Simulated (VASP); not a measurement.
```
MoSi2
1.0
   -1.63710     1.63710     4.00350
    1.63710    -1.63710     4.00350
    1.63710     1.63710    -4.00350
Si Mo
2 1
Cartesian
  0.00000   0.00000   5.32465
  0.00000   0.00000   2.68235
  0.00000   0.00000   0.00000
```

The base run (VASP): PBE GGA, plane waves, VASP's PBE PAW potentials (set 64). Settings: 400 eV cut-off, 12×12×12 Γ-centred mesh, first-order Methfessel-Paxton smearing of 0.10 eV, potentials Si Mo_sv.

The base run took about 50 core-seconds. Times come from single runs on busy shared machines, so they are rough: good to a factor of about 2.

Pressures at a finite cut-off, here 400 eV, hold a Pulay part. The rows that change only ENCUT show how far the pressure moves with the cut-off.

| setting | cost over the base run | electronic steps | bands | pressure (GPa) |
|---|---|---|---|---|
| base run | reference | 13 | 15 | -9.87 |
| ENCUT = 520, POTCAR Si Mo (PBE.64 set) | within a factor of 2 | 12 | 11 | -10.29 |
| ENCUT = 520, POTCAR Si Mo_pv (PBE.64 set) | within a factor of 2 | 14 | 14 | -9.78 |
| ENCUT = 520 | within a factor of 2 | 13 | 15 | -9.50 |
| ENCUT = 520, POTCAR Si_GW Mo_sv (PBE.64 set) | within a factor of 2 | 13 | 15 | -9.44 |
| ENCUT = 800 | about 4 times | 13 | 15 | -9.48 |
| ENCUT = 800, POTCAR Si_sv_GW Mo_sv (PBE.64 set) | (withheld) | 13 | (withheld) | (withheld) |

Task: Some entries are withheld; supply them.

Result: 
- ENCUT = 800, POTCAR Si_sv_GW Mo_sv (PBE.64 set), cost over the base run: about 7 times
- ENCUT = 800, POTCAR Si_sv_GW Mo_sv (PBE.64 set), bands: 23
- ENCUT = 800, POTCAR Si_sv_GW Mo_sv (PBE.64 set), pressure (GPa): -10.16

Left out are runs that failed, have no time on record or changed the cell.

The compound is MoSi2 in the MoSi2 type structure. The cell was not relaxed at this level.
